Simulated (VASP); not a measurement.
Calculation: vdW-DF2, VASP's PBE PAW potentials (set 64) (plane waves; VASP).

VASP ran on this input.

### KPOINTS
```
Automatic mesh
0
Gamma
6 6 4
0 0 0
```

File POSCAR:
```
SnO
1.0
  4.0431223856   0.0000000000   0.0000000000
  0.0000000000   4.0431223856   0.0000000000
  0.0000000000   0.0000000000   5.5386613833
Sn O
2 2
Direct
  0.5000000000   0.0000000000   0.7834462270
  0.0000000000   0.5000000000   0.2165537730
  0.5000000000   0.5000000000   0.0000000000
  0.0000000000   0.0000000000   0.0000000000
```

**INCAR**
```
SYSTEM=SnO
PREC=Accurate; ENCUT=520; LREAL=.FALSE.
LASPH=.TRUE.
EDIFF=1E-7; NELM=100; ALGO=Normal
LMAXMIX=4
ISMEAR=0; SIGMA=0.05
GGA=ML; LUSE_VDW=.TRUE.; AGGAC=0.0
ZAB_VDW=-1.8867
IBRION=2; NSW=30; ISIF=4
EDIFFG=-0.01
LWAVE=.FALSE.; LCHARG=.FALSE.
```

POTCAR, in this order: Sn_d O (PBE.64 set). Program: vasp_std.

Unless said otherwise, spin-orbit coupling is left out, though it shifts the bands of the heavy elements here.

Q: Predict the energy per atom (σ→0), band gap (on the k-mesh).

A: 
The energy per atom (σ→0) is -3.222 eV/atom. The band gap (on the k-mesh) is 1.52 eV.

**OSZICAR**
```
...
DAV:   1    -0.128864860640E+02    0.15794E-03   -0.91756E-02  1664   0.180E+00    0.669E-02
DAV:   2    -0.128867398546E+02   -0.25379E-03   -0.27649E-03  2192   0.425E-01    0.228E-02
DAV:   3    -0.128867335747E+02    0.62798E-05   -0.34576E-05  1656   0.586E-02    0.162E-02
DAV:   4    -0.128867296566E+02    0.39181E-05   -0.81680E-06  2152   0.382E-02    0.433E-03
DAV:   5    -0.128867300211E+02   -0.36452E-06   -0.17171E-06  1600   0.118E-02    0.119E-03
DAV:   6    -0.128867302534E+02   -0.23226E-06   -0.87851E-08   968   0.407E-03    0.460E-04
DAV:   7    -0.128867302933E+02   -0.39952E-07   -0.23055E-08   816   0.162E-03
   8 F= -.12886730E+02 E0= -.12886730E+02  d E =-.862601E-04
```

The compound is SnO in the litharge structure. This cell is one point of a volume scan, at 1.06 of the reference volume. Symmetry was kept, so distortions that lower it aren't found.
